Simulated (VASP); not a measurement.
Crystal: RuSe.

```
Ru Se
1.0
     3.18769    0.00000    0.00000
     0.00000    3.18769    0.00000
     0.00000    0.00000    3.18769
Ru Se
1 1
Direct
  0.00000 0.00000 0.00000
  0.50000 0.50000 0.50000
```

The cell comes from a database or a generator and needn't be the stable form of this composition.

Base run:

```yaml
Program: VASP 6.6.1
Functional: PBE
Potentials_or_basis: VASP PAW PBE potentials, release 64 (Ru_pv, Se)
Cutoff: 520 eV
k_mesh: 6 × 6 × 6
Occupations: gaussian, width 0.05 eV
Spin: collinear spin, ferromagnetic start
Starting_moments: "[1.0, 0.0] μB"
Hubbard_terms: Ru d U = 3 eV
```

Its results: pressure -6.1 GPa; site moments Ru +1.48; Se -0.02 μB.

Q: The run is repeated on the same cell with these changes: further incar settings from ALGO = Normal; EDIFF = 1e-06; NBANDS = 21 to ALGO = Normal; EDIFF = 1e-07; NBANDS = 21; fixed moment from none to 4 μB. What comes out?

A: Pressure 28.1 GPa; site moments Ru +3.18; Se +0.53 μB.

Caveats: the moment is held away from its start (some runs); the pressure on the cell as given is tens of GPa (some runs); the total moment is fixed, so each spin has its own Fermi level (some runs).

Two timed runs behind this (PBE+U single point; inputs of 2 atoms) needed 16 s of wall time each, on one MPI rank of Intel Xeon Platinum 8559C (Emerald Rapids). Launch command: `mpirun -np 1 vasp_std > vasp.out`. The hosts were shared with other jobs.
